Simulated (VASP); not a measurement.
# Li2SiS3 in VASP: electric field gradients with PBE

Aim: the electric field gradients of Li2SiS3 with PBE.

Everything below comes from runs of VASP 6.6.1. Logs are shortened: lines on timing, memory, paths and dates and some standing lists are left out, and cuts for length are marked.

## Step 1: The cell of the first run

The cell holds a disordered packing, 24 atoms: a = 8.328 Å, b = 7.719 Å, c = 6.850 Å, α = 87.62°, β = 91.38°, γ = 97.80°.

## Step 2: Electric field gradients, PBE

INCAR reads:

```
PREC     = Accurate       # precision mode
ENCUT    = 520            # plane-wave cutoff, eV
EDIFF    = 1E-8           # SCF threshold, eV
ISMEAR   = 0              # smearing method
SIGMA    = 0.01           # smearing width, eV
LREAL    = Auto         
LASPH    = True           # aspherical terms in the spheres
NELM     = 60             # most SCF steps
ALGO     = Normal         # electronic algorithm
ISIF     = 2              # what is computed and relaxed
LWAVE    = False          # write WAVECAR
LCHARG   = False          # write CHGCAR
GGA      = PE             # functional
LEFG     = True         
ISYM     = 0            
NBANDS   = 74             # bands
```

KPOINTS reads:

```
regular mesh
0
Gamma
  2 2 2
```

POSCAR reads:

```
Li2SiS3
1.0
    8.3096683100     -0.5445129500     -0.0852397700
   -0.5445129500      7.6981101900      0.1480420200
   -0.0852397700      0.1480420200      6.8476845500
Si Li S
4 8 12
Direct
    0.5222823200      0.5050301500      0.0983875500
    0.5988424900      0.1347772700      0.8529178700
   -0.0175340500      0.3949951300      0.7272824600
    0.8446242600      0.8425867400      0.1635213600
    0.8010009200      0.2407362400      0.3351339600
    0.2315073400      0.1194635000     -0.0062896500
    0.9487812800      0.9502469800      0.6002621600
    0.3456319100      0.3489743200      0.6099871400
    0.6430755000      0.6532351000      0.5812450900
    0.3016175200      0.8287222400      0.4573517800
    0.1835275500      0.6645720500      0.9334581500
    0.0970506500      0.5240406600      0.3130627300
    0.7172375600      0.3475972200      0.6705279900
    0.4380336600      0.5987301400      0.8339101400
    0.5234634600      0.2178650600      0.1338877200
    0.7177507700      0.9301729700      0.3871935400
    0.0680881800      0.2429869500      0.5132041600
    0.3816087800      0.0491163700      0.7081663600
    0.3982517900      0.5630913600      0.3448551900
    0.0351708700      0.6612722800      0.6273185500
    0.1022417200      0.8648333500      0.1705015200
    0.7817273900      0.5644589000      0.1393354200
    0.0639806600      0.3435352300      1.0114215200
    0.7773824800      0.9558908000      0.8805153100
```

Potentials or basis: VASP PAW PBE potentials, release 64 (Si, Li_sv, S).

The run is started by

```sh
> cat potpaw_PBE.64/Si/POTCAR potpaw_PBE.64/Li_sv/POTCAR potpaw_PBE.64/S/POTCAR > POTCAR
> mpirun -np 1 vasp_std > vasp.out
```

OUTCAR:

```text
PREC = Accurate
   ENCUT = 520
   EDIFF = 1E-8
   ISMEAR = 0
   LREAL = Auto
   LASPH = True
   NELM = 60
   ISIF = 2
   GGA = PE
   ISYM = 0

 ion  position               nearest neighbor table
   1  0.522  0.505  0.098-  14 2.07  19 2.10  22 2.16  15 2.22
   2  0.599  0.135  0.853-  18 2.08  24 2.16  13 2.16  15 2.19
   3  0.982  0.395  0.727-  23 2.09  17 2.11  20 2.13  13 2.22
   4  0.845  0.843  0.164-  16 2.07  21 2.13  22 2.15  24 2.19
   5  0.801  0.241  0.335-  16 2.42  17 2.51  13 2.61  15 2.65
   6  0.232  0.119  0.994-  23 2.37  21 2.40  18 2.46  15 2.62
[... 8 lines left out ...]
  15  0.523  0.218  0.134-   2 2.19   1 2.22   6 2.62   5 2.65
  16  0.718  0.930  0.387-   4 2.07   7 2.38   5 2.42   9 2.48
  17  0.068  0.243  0.513-   3 2.11   7 2.40   8 2.43  12 2.50   5 2.51
  18  0.382  0.049  0.708-   2 2.08   8 2.44   6 2.46  10 2.48
  19  0.398  0.563  0.345-   1 2.10   8 2.41  10 2.46  12 2.49   9 2.61
  20  0.035  0.661  0.627-   3 2.13  11 2.41   7 2.43  12 2.53  10 2.68
  21  0.102  0.865  0.171-   4 2.13   6 2.40  11 2.46  10 2.57
  22  0.782  0.564  0.139-   4 2.15   1 2.16
  23  0.064  0.344  0.011-   3 2.09   6 2.37  12 2.53  11 2.58
  24  0.777  0.956  0.881-   2 2.16   4 2.19   7 2.42

IMPORTANT INFORMATION: All symmetrisations will be switched off!
NOSYMM: (Re-)initialisation of all symmetry stuff for point group C_1.

----------------------------------------------------------------------------------------

                                     Primitive cell

  volume of cell :     435.7832

  direct lattice vectors                    reciprocal lattice vectors
     8.309668310 -0.544512950 -0.085239770     0.120914066  0.008527254  0.001320782
    -0.544512950  7.698110190  0.148042020     0.008527254  0.130557412 -0.002716410
    -0.085239770  0.148042020  6.847684550     0.001320782 -0.002716410  0.146109932

  length of vectors
     8.327925768  7.718763586  6.849815031     0.121221574  0.130863787  0.146141150

  position of ions in fractional coordinates (direct lattice)
     0.522282320  0.505030150  0.098387550
     0.598842490  0.134777270  0.852917870
     0.982465950  0.394995130  0.727282460
     0.844624260  0.842586740  0.163521360
     0.801000920  0.240736240  0.335133960
     0.231507340  0.119463500  0.993710350
[... 16 lines left out ...]
     0.063980660  0.343535230  0.011421520
     0.777382480  0.955890800  0.880515310

  ion indices of the primitive-cell ions
   primitive index   ion index
                 1           1
                 2           2
                 3           3
                 4           4
                 5           5
                 6           6
[... 16 lines left out ...]
                23          23
                24          24

----------------------------------------------------------------------------------------

 KPOINTS: regular mesh

Automatic generation of k-mesh.
 Grid dimensions read from file:
 generate k-points for:    2    2    2

 Generating k-lattice:

  Cartesian coordinates                     Fractional coordinates (reciprocal lattice)
     0.060457033  0.004263627  0.000660391     0.500000000  0.000000000  0.000000000
     0.004263627  0.065278706 -0.001358205     0.000000000  0.500000000 -0.000000000
     0.000660391 -0.001358205  0.073054966     0.000000000  0.000000000  0.500000000

  Length of vectors
     0.060610787  0.065431894  0.073070575

  Shift w.r.t. Gamma in fractional coordinates (k-lattice)
     0.000000000  0.000000000  0.000000000

 Subroutine IBZKPT returns following result:
 ===========================================

 Found      8 irreducible k-points:

 Following reciprocal coordinates:
            Coordinates               Weight
  0.000000  0.000000  0.000000      1.000000
  0.500000 -0.000000  0.000000      1.000000
 -0.000000  0.500000  0.000000      1.000000
[... 26 lines left out ...]
   NSW    =      0    number of steps for IOM
   IBRION =     -1    ionic relax: 0-MD 1-quasi-New 2-CG
   NFREE  =      0    steps in history (QN), initial steepest desc. (CG)
   ISIF   =      2    stress and relaxation
   ISYM   =      0    0-nonsym 1-usesym 2-fastsym
   POTIM  = 0.5000    time-step for ionic-motion
   TEBEG  =    0.0;   TEEND  =   0.0 temperature during run
   PSTRESS=    0.0 pullay stress
   NELECT =     112.0000    total number of electrons
   NUPDOWN=      -1.0000    fix difference up-down
   EMIN   =  10.00;   EMAX   =-10.00  energy-range for DOS
   EFERMI =   0.00;   METHOD = LEGACY
   ISMEAR =     0;   SIGMA  =   0.01  broadening in eV -4-tet -1-fermi 0-gaus
   EFERMI_NEDOS =   21; number of points for ismear=-14 and -15
   IALGO  =     38    algorithm
   IMIX   =      4    mixing-type and parameters
     AMIX     =   0.40;   BMIX     =  1.00
     AMIX_MAG =   1.60;   BMIX_MAG =  1.00
  volume/ion in A,a.u.               =      18.16       122.53
  Fermi-wavevector in a.u.,A,eV,Ry     =   1.040856  1.966933 14.740299  1.083381
  Thomas-Fermi vector in A             =   2.175451
   LORBIT       =      0    0 simple, 1 ext, 2 COOP (PROOUT), +10 PAW based schemes
   GGA     = PE    functional components
   LHFCALC =     F    Hartree Fock is set to
   AEXX    =    0.0000 exact exchange contribution
   IVDW    =     0    specifies the selected vdW correction
   LEPSILON=     F    determine dielectric tensor
   LRPA    =     F    only Hartree local field effects (RPA)
 non-spin polarized calculation
 Gauss-broadening in eV      SIGMA  =   0.01
  energy-cutoff  :      520.00
  volume of cell :      435.78
 maximum number of plane-waves:     11761
 NGX is ok and might be reduce to    64
   NGX = 31   NGY = 29   NGZ = 25

 number of electron     112.0000011 magnetization

 Free energy of the ion-electron system (eV)
  ---------------------------------------------------
  ext. energy  EPLUGINS =         0.00000000
  ---------------------------------------------------
  free energy    TOTEN  =      -110.34463475 eV

  energy without entropy =     -110.34463475  energy(sigma->0) =     -110.34463475

 E-fermi :   3.1608     XC(G=0):  -8.8602

 val. band max:        2.9934931907   @ k =   0.5000   0.5000  -0.0000
 cond. band min:       5.8258820745   @ k =   0.5000   0.5000  -0.0000
 fundamental gap:      2.8323888838
 Fermi energy:         3.1607680489

 k-point     1 :       0.0000    0.0000    0.0000
  band No.  band energies     occupation
      1     -42.3300      2.00000
      2     -41.9861      2.00000
      3     -41.9471      2.00000
      4     -41.6957      2.00000
      5     -41.6435      2.00000
      6     -41.5680      2.00000
[... 557 lines left out ...]
     67       8.0517      0.00000
     68       8.3015      0.00000
 [bands above 68 left out]

------------------------ aborting loop because EDIFF is reached ----------------------------------------

  FORCE on cell =-STRESS in cart. coord.  units (eV):
  Direction    XX          YY          ZZ          XY          YZ          ZX
  --------------------------------------------------------------------------------------
  -------------------------------------------------------------------------------------
  Total        6.3909699      6.4208890      6.2959246      0.0467793      0.0691928     -0.0022859
  in kB       23.4967021     23.6067011     23.1472635      0.1719862      0.2543905     -0.0084044
  external PRESSURE =      23.4168889 kB  Pullay stress =       0.0000000 kB

 VOLUME and BASIS-vectors are now :
 -----------------------------------------------------------------------------
  energy-cutoff  :      520.00
  volume of cell :      435.78
      direct lattice vectors                 reciprocal lattice vectors
     8.309668310 -0.544512950 -0.085239770     0.120914066  0.008527254  0.001320782
    -0.544512950  7.698110190  0.148042020     0.008527254  0.130557412 -0.002716410
    -0.085239770  0.148042020  6.847684550     0.001320782 -0.002716410  0.146109932

 POSITION                                       TOTAL-FORCE (eV/Angst)
 -----------------------------------------------------------------------------------
      4.05661      3.61795      0.70397        -0.010957      0.009392     -0.000364
      4.83009      0.83772      5.80942        -0.028632      0.009563     -0.004924
      7.88689      2.61342      4.95493         0.021931     -0.017804     -0.040392
      6.54581      6.05062      1.17249        -0.010152      0.015829      0.016767
      6.49640      1.46667      2.26225         0.006911     -0.010554     -0.000226
      1.77400      0.94070      6.80257         0.015902     -0.007718     -0.012960
[... 16 lines left out ...]
      0.34363      2.61142      0.12361        -0.012967      0.021862     -0.014348
      5.86424      7.06561      6.10474        -0.010416     -0.002055      0.023501
 -----------------------------------------------------------------------------------
    total drift:                                0.001152      0.008761     -0.008023

  FREE ENERGIE OF THE ION-ELECTRON SYSTEM (eV)
  ---------------------------------------------------
  free  energy   TOTEN  =      -110.3446347540 eV

  energy  without entropy=     -110.3446347540  energy(sigma->0) =     -110.34463475

 Electric field gradients (V/A^2)
---------------------------------------------------------------------
 ion       V_xx      V_yy      V_zz      V_xy      V_xz      V_yz
---------------------------------------------------------------------
   1       4.335    28.478   -32.814     9.595    -2.113     8.436
   2     -14.248    10.734     3.514    -6.891   -12.348    -4.945
   3      26.951    -0.855   -26.096     8.149    -5.293    -1.609
   4     -13.924    11.288     2.637     7.017    21.037   -16.504
   5      -0.343    -0.120     0.463    -0.159    -0.338     0.138
   6       0.009    -0.367     0.359     0.378     0.628     0.063
[... 16 lines left out ...]
  23     -35.905   -48.313    84.218    -6.735    65.353   -30.435
  24      -3.238   -17.322    20.560  -119.753    25.312   -48.980
---------------------------------------------------------------------

 Electric field gradients after diagonalization (V/A^2)
 (convention: |V_zz| > |V_xx| > |V_yy|)
----------------------------------------------------------------------
 ion       V_xx      V_yy      V_zz     asymmetry (V_yy - V_xx)/ V_zz
----------------------------------------------------------------------
   1      32.643     1.617   -34.260       0.906
   2      13.273     9.412   -22.685       0.170
   3     -26.645    -3.066    29.711       0.794
   4      25.945     7.604   -33.550       0.547
   5      -0.496    -0.135     0.631       0.572
   6      -0.707    -0.192     0.900       0.572
[... 16 lines left out ...]
  23     -67.279   -51.248   118.526       0.135
  24    -132.591    -1.246   133.837       0.981
----------------------------------------------------------------------

           NMR quadrupolar parameters

 Cq : quadrupolar parameter    Cq=e*Q*V_zz/h
 eta: asymmetry parameters     (V_yy - V_xx)/ V_zz
 Q  : nuclear electric quadrupole moment in mb (millibarn)
----------------------------------------------------------------------
 ion       Cq(MHz)       eta       Q (mb)
----------------------------------------------------------------------
   1      -0.083       0.906       1.000
   2      -0.055       0.170       1.000
   3       0.072       0.794       1.000
   4      -0.081       0.547       1.000
   5       0.002       0.572       1.000
   6       0.002       0.572       1.000
[... 16 lines left out ...]
  23       0.287       0.135       1.000
  24       0.324       0.981       1.000
----------------------------------------------------------------------
```

It took 15 min on 1 thread of AMD EPYC 7R43 (Zen 3), shared host; peak memory 0.49 GiB.

Results:

| Property | Result |
| --- | --- |
| Free energy | -110.3446 eV |
| Largest force | 0.055 eV/Å |
| Band gap on the k mesh | 2.83 eV |
| Largest electric field gradient by atom | Si -34.3, -22.7, +29.7, -33.5; Li +0.6, +0.9, +0.8, -0.9, -0.6, -0.7, -0.5 (each value once); S -121.7, +123.8, -114.9, +118.0, +102.3, +117.5, +115.0, +106.4, +121.8, -118.3, +118.5, +133.8 V/Å² |

Forces in eV/Å, atoms in the order of the input:
```
Si  -0.011  0.009  0.000
Si  -0.029  0.010 -0.005
Si   0.022 -0.018 -0.040
Si  -0.010  0.016  0.017
Li   0.007 -0.011  0.000
Li   0.016 -0.008 -0.013
Li  -0.003  0.005 -0.012
Li  -0.005 -0.004  0.008
Li  -0.014  0.008 -0.008
Li  -0.011 -0.004  0.009
Li   0.006  0.000  0.001
Li   0.003  0.001  0.002
S    0.010 -0.028  0.044
S    0.017 -0.015  0.028
S    0.011  0.015 -0.049
S    0.020 -0.031 -0.040
S   -0.005  0.035  0.034
S    0.018  0.010  0.016
S    0.014 -0.001 -0.019
S    0.017 -0.017 -0.001
S   -0.025 -0.010  0.012
S   -0.026  0.019  0.006
S   -0.013  0.022 -0.014
S   -0.010 -0.002  0.024
```

Levels at points of the mesh, in eV from the valence-band top:
```
           k point  band 53  band 54  band 55  band 56  band 57  band 58  band 59  band 60
(0.00, 0.00, 0.00)    -0.39    -0.30    -0.24    -0.05     2.89     3.20     3.36     3.48
(0.50, 0.00, 0.00)    -0.48    -0.34    -0.26    -0.15     3.03     3.30     3.53     3.90
(0.00, 0.50, 0.00)    -0.55    -0.41    -0.33    -0.18     3.09     3.20     3.49     3.83
(0.50, 0.50, 0.00)    -0.50    -0.37    -0.17     0.00     2.83     3.29     3.44     3.65
(0.00, 0.00, 0.50)    -0.62    -0.44    -0.35    -0.15     3.16     3.53     3.60     3.87
(0.50, 0.00, 0.50)    -0.61    -0.51    -0.42    -0.38     3.11     3.48     3.67     4.13
(0.00, 0.50, 0.50)    -0.68    -0.54    -0.45    -0.31     3.21     3.53     3.79     4.04
(0.50, 0.50, 0.50)    -0.47    -0.41    -0.27    -0.17     3.03     3.43     3.74     3.86
```

Electric field gradients, principal values (V/Å²):
```csv
atom,least,middle,greatest (by size)
1 Si,1.617,32.643,-34.260
2 Si,9.412,13.273,-22.685
3 Si,-3.066,-26.645,29.711
4 Si,7.604,25.945,-33.550
5 Li,-0.135,-0.496,0.631
6 Li,-0.192,-0.707,0.900
7 Li,-0.102,-0.750,0.852
8 Li,-0.256,-0.562,0.818
9 Li,0.271,0.603,-0.874
10 Li,0.064,0.567,-0.631
11 Li,0.215,0.454,-0.669
12 Li,0.025,0.474,-0.499
13 S,12.647,109.021,-121.667
14 S,-52.196,-71.567,123.763
15 S,7.563,107.337,-114.900
16 S,-53.579,-64.429,118.009
17 S,-45.523,-56.764,102.287
18 S,-48.561,-68.929,117.490
19 S,-51.384,-63.641,115.025
20 S,-48.501,-57.918,106.419
21 S,-58.622,-63.157,121.778
22 S,19.343,98.987,-118.330
23 S,-51.248,-67.279,118.526
24 S,-1.246,-132.591,133.837
```

Caveat: the k points lie up to 0.46 Å⁻¹ apart; the cutoff is under 1.25 times the usual one of these potentials, so pressure, stress and relaxed cells hold a basis-set (Pulay) error; without QUAD_EFG the Cq values of the log hold for a quadrupole moment of 1 mb, not for the nuclei.
